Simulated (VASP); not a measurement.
All values below come from LDA (Ceperley-Alder, Perdew-Zunger), VASP's LDA PAW potentials (set 64) (plane waves; VASP).

VASP input:

**POSCAR**
```
NbIr
1
    2.8782300000     0.0000000000     0.0000000000
    0.0000000000     2.8782300000     0.0000000000
    0.0000000000     0.0000000000     3.8741500000
Nb Ir
1 1
Direct
  0.5000000000   0.5000000000   0.5000000000
  0.0000000000   0.0000000000   0.0000000000
```

### INCAR
```
# general
SYSTEM =NbIr
PREC   =Accurate
ENCUT  =400   # plane-wave cut-off (eV)
LREAL  =.FALSE.
LASPH  =.TRUE.

# electronic loop
EDIFF  =1E-6   # SCF stop (eV)
NELM   =100   # most electronic steps
ALGO   =Normal   # blocked Davidson
LMAXMIX=6   # l cut-off of mixed one-centre charges

# smearing
ISMEAR =1   # Methfessel-Paxton
SIGMA  =0.1   # width (eV)

# ions
IBRION =2   # conjugate gradients
NSW    =60   # most ionic steps
ISIF   =3   # ions, shape and volume
EDIFFG =-0.01

# output
LWAVE  =.FALSE.
LCHARG =.FALSE.
```

KPOINTS:
```
kpoints
0
Gamma
  11 11 9
0 0 0
```

POTCAR, in this order: Nb_sv Ir (LDA.64 set). Program: vasp_std.

Output of the run:

### OSZICAR
```
       N       E                     dE             d eps       ncg     rms          rms(c)
DAV:   1     0.198922112361E+03    0.19892E+03   -0.10267E+04  3222   0.123E+03
DAV:   2    -0.106931090247E+02   -0.20962E+03   -0.20496E+03  3682   0.480E+02
DAV:   3    -0.234415039672E+02   -0.12748E+02   -0.12459E+02  5978   0.940E+01
DAV:   4    -0.238355343998E+02   -0.39403E+00   -0.39372E+00  3698   0.149E+01
DAV:   5    -0.238624180745E+02   -0.26884E-01   -0.26874E-01  5781   0.368E+00    0.130E+01
DAV:   6    -0.228074229107E+02    0.10550E+01   -0.21317E+00  4362   0.166E+01    0.390E+00
DAV:   7    -0.226670816242E+02    0.14034E+00   -0.10317E+00  5649   0.930E+00    0.192E+00
DAV:   8    -0.226277577297E+02    0.39324E-01   -0.18186E-01  4891   0.413E+00    0.996E-01
DAV:   9    -0.226238465876E+02    0.39111E-02   -0.91053E-03  3680   0.111E+00    0.404E-01
DAV:  10    -0.226230180676E+02    0.82852E-03   -0.28236E-03  4935   0.579E-01    0.244E-02
DAV:  11    -0.226230242254E+02   -0.61578E-05   -0.12410E-04  4565   0.944E-02    0.131E-02
DAV:  12    -0.226230256989E+02   -0.14735E-05   -0.10475E-05  5444   0.409E-02    0.607E-03
DAV:  13    -0.226230257230E+02   -0.24091E-07   -0.48432E-07  2158   0.736E-03
   1 F= -.22623026E+02 E0= -.22622950E+02  d E =-.226230E+02
       N       E                     dE             d eps       ncg     rms          rms(c)
DAV:   1    -0.276743417758E+02   -0.50513E+01   -0.21279E+02  3198   0.216E+02    0.346E+01
DAV:   2    -0.230046177639E+02    0.46697E+01   -0.13832E+01  3666   0.581E+01    0.830E+00
DAV:   3    -0.220228368505E+02    0.98178E+00   -0.44560E+00  5637   0.237E+01    0.427E+00
DAV:   4    -0.219635006180E+02    0.59336E-01   -0.97474E-01  5079   0.986E+00    0.426E+00
DAV:   5    -0.220048109627E+02   -0.41310E-01   -0.22447E-01  6151   0.447E+00    0.221E+00
DAV:   6    -0.220485348809E+02   -0.43724E-01   -0.81984E-02  6038   0.194E+00    0.715E-01
DAV:   7    -0.220580559268E+02   -0.95210E-02   -0.20472E-02  6021   0.133E+00    0.729E-02
DAV:   8    -0.220581642349E+02   -0.10831E-03   -0.13333E-03  3730   0.302E-01    0.584E-02
DAV:   9    -0.220581589102E+02    0.53247E-05   -0.88745E-05  5095   0.122E-01    0.133E-02
DAV:  10    -0.220581595663E+02   -0.65607E-06   -0.46838E-06  3507   0.275E-02
   2 F= -.22058160E+02 E0= -.22058010E+02  d E =0.564866E+00
       N       E                     dE             d eps       ncg     rms          rms(c)
DAV:   1    -0.253490340746E+02   -0.32909E+01   -0.11676E+02  3150   0.165E+02    0.115E+01
DAV:   2    -0.235385027603E+02    0.18105E+01   -0.13337E+01  4781   0.487E+01    0.901E+00
DAV:   3    -0.228333476937E+02    0.70516E+00   -0.37266E+00  5966   0.201E+01    0.437E+00
DAV:   4    -0.226186867717E+02    0.21466E+00   -0.18271E+00  5237   0.130E+01    0.214E+00
DAV:   5    -0.226452905133E+02   -0.26604E-01   -0.96114E-02  3954   0.373E+00    0.135E+00
DAV:   6    -0.226808063232E+02   -0.35516E-01   -0.10315E-01  5996   0.189E+00    0.358E-01
DAV:   7    -0.226813003940E+02   -0.49407E-03   -0.55289E-03  4040   0.878E-01    0.211E-01
DAV:   8    -0.226813896635E+02   -0.89269E-04   -0.87417E-04  4865   0.371E-01    0.423E-02
DAV:   9    -0.226813873338E+02    0.23296E-05   -0.48609E-05  5086   0.775E-02    0.163E-02
DAV:  10    -0.226813861554E+02    0.11784E-05   -0.39034E-06  3479   0.206E-02    0.510E-03
DAV:  11    -0.226813862794E+02   -0.12403E-06   -0.62631E-07  1957   0.991E-03
   3 F= -.22681386E+02 E0= -.22681196E+02  d E =-.583606E-01
       N       E                     dE             d eps       ncg     rms          rms(c)
DAV:   1    -0.226822992083E+02   -0.91305E-03   -0.28891E-02  3150   0.254E+00    0.237E-01
DAV:   2    -0.226817536777E+02    0.54553E-03   -0.28209E-03  4178   0.756E-01    0.982E-02
DAV:   3    -0.226816086937E+02    0.14498E-03   -0.10212E-03  5876   0.342E-01    0.451E-02
DAV:   4    -0.226815639519E+02    0.44742E-04   -0.32748E-04  5208   0.169E-01    0.329E-02
DAV:   5    -0.226815710635E+02   -0.71116E-05   -0.15053E-05  4533   0.411E-02    0.158E-02
DAV:   6    -0.226815793647E+02   -0.83012E-05   -0.30729E-05  5374   0.339E-02    0.911E-03
DAV:   7    -0.226815792769E+02    0.87830E-07   -0.11023E-06  2035   0.127E-02
   4 F= -.22681579E+02 E0= -.22681382E+02  d E =-.585536E-01
       N       E                     dE             d eps       ncg     rms          rms(c)
DAV:   1    -0.226817094068E+02   -0.13004E-03   -0.51738E-03  3164   0.107E+00    0.100E-01
DAV:   2    -0.226816111197E+02    0.98287E-04   -0.50847E-04  4171   0.322E-01    0.417E-02
DAV:   3    -0.226815849002E+02    0.26220E-04   -0.18396E-04  5845   0.145E-01    0.193E-02
DAV:   4    -0.226815768117E+02    0.80884E-05   -0.59191E-05  5244   0.719E-02    0.140E-02
DAV:   5    -0.226815780405E+02   -0.12288E-05   -0.22698E-06  2363   0.175E-02    0.611E-03
DAV:   6    -0.226815794456E+02   -0.14051E-05   -0.56279E-06  4421   0.162E-02    0.440E-03
DAV:   7    -0.226815794667E+02   -0.21110E-07   -0.20201E-07  1659   0.381E-03
   5 F= -.22681579E+02 E0= -.22681379E+02  d E =-.585537E-01
       N       E                     dE             d eps       ncg     rms          rms(c)
DAV:   1    -0.226841655841E+02   -0.25861E-02   -0.16821E-01  3199   0.450E+00    0.288E-01
DAV:   2    -0.226827407919E+02    0.14248E-02   -0.60306E-03  3907   0.838E-01    0.154E-01
DAV:   3    -0.226822942349E+02    0.44656E-03   -0.23057E-03  5181   0.490E-01    0.882E-02
DAV:   4    -0.226821208024E+02    0.17343E-03   -0.71728E-04  4988   0.266E-01    0.162E-02
DAV:   5    -0.226821197966E+02    0.10058E-05   -0.23970E-05  3463   0.452E-02    0.723E-03
DAV:   6    -0.226821193434E+02    0.45312E-06   -0.13307E-06  2328   0.112E-02
   6 F= -.22682119E+02 E0= -.22681923E+02  d E =-.539877E-03
       N       E                     dE             d eps       ncg     rms          rms(c)
DAV:   1    -0.226821193137E+02    0.48284E-06   -0.12244E-06  1764   0.135E-02    0.992E-04
DAV:   2    -0.226821193182E+02   -0.44870E-08   -0.18929E-07  1638   0.633E-03
   7 F= -.22682119E+02 E0= -.22681923E+02  d E =-.539851E-03
       N       E                     dE             d eps       ncg     rms          rms(c)
DAV:   1    -0.226824738949E+02   -0.35458E-03   -0.15470E-02  3150   0.186E+00    0.172E-01
DAV:   2    -0.226821848159E+02    0.28908E-03   -0.15362E-03  4228   0.555E-01    0.733E-02
DAV:   3    -0.226821059206E+02    0.78895E-04   -0.56782E-04  5934   0.252E-01    0.341E-02
DAV:   4    -0.226820796208E+02    0.26300E-04   -0.18523E-04  5213   0.128E-01    0.243E-02
DAV:   5    -0.226820833413E+02   -0.37205E-05   -0.80250E-06  4049   0.308E-02    0.117E-02
DAV:   6    -0.226820878111E+02   -0.44699E-05   -0.17191E-05  5243   0.246E-02    0.647E-03
DAV:   7    -0.226820877125E+02    0.98616E-07   -0.44913E-07  1755   0.786E-03
   8 F= -.22682088E+02 E0= -.22681895E+02  d E =0.316057E-04
       N       E                     dE             d eps       ncg     rms          rms(c)
DAV:   1    -0.226823165071E+02   -0.22870E-03   -0.76613E-03  3150   0.131E+00    0.122E-01
DAV:   2    -0.226821726913E+02    0.14382E-03   -0.75271E-04  4208   0.388E-01    0.513E-02
DAV:   3    -0.226821338775E+02    0.38814E-04   -0.27881E-04  5925   0.177E-01    0.238E-02
DAV:   4    -0.226821211059E+02    0.12772E-04   -0.91148E-05  5188   0.899E-02    0.170E-02
DAV:   5    -0.226821229438E+02   -0.18380E-05   -0.38153E-06  3162   0.217E-02    0.813E-03
DAV:   6    -0.226821251436E+02   -0.21997E-05   -0.86963E-06  4652   0.175E-02    0.452E-03
DAV:   7    -0.226821251372E+02    0.63474E-08   -0.24463E-07  1661   0.544E-03
   9 F= -.22682125E+02 E0= -.22681929E+02  d E =-.581902E-05
```

File OUTCAR:
```
------------------------ aborting loop because EDIFF is reached ----------------------------------------
  FORCE on cell =-STRESS in cart. coord.  units (eV):
  Direction    XX          YY          ZZ          XY          YZ          ZX
  --------------------------------------------------------------------------------------
  Total       -0.0024777     -0.0024777     -0.0058535      0.0000000      0.0000000     -0.0000000
  in kB       -0.1295807     -0.1295807     -0.3061273      0.0000000      0.0000000     -0.0000000
  external PRESSURE =      -0.1884296 kB  Pullay stress =       0.0000000 kB
  volume of cell :       30.64
      direct lattice vectors                 reciprocal lattice vectors
     2.827966535 -0.000000000 -0.000000000     0.353610974 -0.000000000  0.000000000
    -0.000000000  2.827966535  0.000000000    -0.000000000  0.353610974 -0.000000000
    -0.000000000  0.000000000  3.830691698     0.000000000 -0.000000000  0.261049460
  FREE ENERGIE OF THE ION-ELECTRON SYSTEM (eV)
  ---------------------------------------------------
  free  energy   TOTEN  =       -22.6821251372 eV

  energy  without entropy=      -22.6815382175  energy(sigma->0) =      -22.68192950

 reached required accuracy - stopping structural energy minimisation
```
(Selected blocks of OUTCAR.)

File CONTCAR:
```
NbIr
   1.00000000000000
     2.8279665347274765   -0.0000000000000000   -0.0000000000000000
    -0.0000000000000000    2.8279665347274765    0.0000000000000000
    -0.0000000000000000    0.0000000000000000    3.8306916979201726
  Nb              Ir
     1     1
Direct
     0.5000000000000000    0.5000000000000000    0.5000000000000000
     0.0000000000000000    0.0000000000000000    0.0000000000000000
```

**OUTCAR**
```
 val. band max:       11.3061916062   @ k =   0.2727   0.1818   0.2222

 cond. band min:      11.3119370693   @ k =   0.2727   0.0909   0.1111


 Fermi energy:        11.3096217160

 k-point     1 :       0.0000    0.0000    0.0000
  band No.  band energies     occupation
      1     -43.2241      2.00000
      2     -19.4988      2.00000
      3     -18.9144      2.00000
      4     -18.9144      2.00000
      5       2.6996      2.00000
      6       5.2075      2.00000
      7       5.6083      2.00000
      8       8.9578      2.00000
      9       8.9578      2.00000
     10      10.2890      2.00000
     11      11.0326      2.00064
     12      12.8385     -0.00000
     13      15.3077      0.00000
     14      15.8559      0.00000
     15      15.9444      0.00000

 k-point     2 :       0.0909    0.0000    0.0000
  band No.  band energies     occupation
      1     -43.2140      2.00000
      2     -19.4915      2.00000
      3     -19.0061      2.00000
      4     -18.9072      2.00000
      5       2.9329      2.00000
      6       5.3687      2.00000
      7       5.7801      2.00000
      8       8.8265      2.00000
      9       9.0349      2.00000
     10      10.4207      2.00000
     11      10.8851      2.00000
     12      12.8255     -0.00000
     13      13.7881      0.00000
     14      15.4345      0.00000
     15      15.8185      0.00000

 k-point     3 :       0.1818    0.0000    0.0000
  band No.  band energies     occupation
      1     -43.1870      2.00000
      2     -19.4726      2.00000
      3     -19.2465      2.00000
      4     -18.8877      2.00000
      5       3.5874      2.00000
      6       5.7435      2.00000
      7       6.3286      2.00000
      8       8.5060      2.00000
      9       9.2554      2.00000
     10      10.5138      2.00000
     11      10.6636      2.00000
     12      12.2190     -0.00000
     13      12.9213     -0.00000
     14      14.5216      0.00000
     15      15.4656      0.00000
...
```

Energy and stress use the plane-wave basis of the starting cell. Unless said otherwise, spin-orbit coupling is left out, though it shifts the bands of the heavy elements here.

The structure comes from a computed database's NbIr entry (P4/mmm); how it stands against other phases isn't given here. This run relaxes it. Symmetry was kept, so distortions that lower it aren't found.
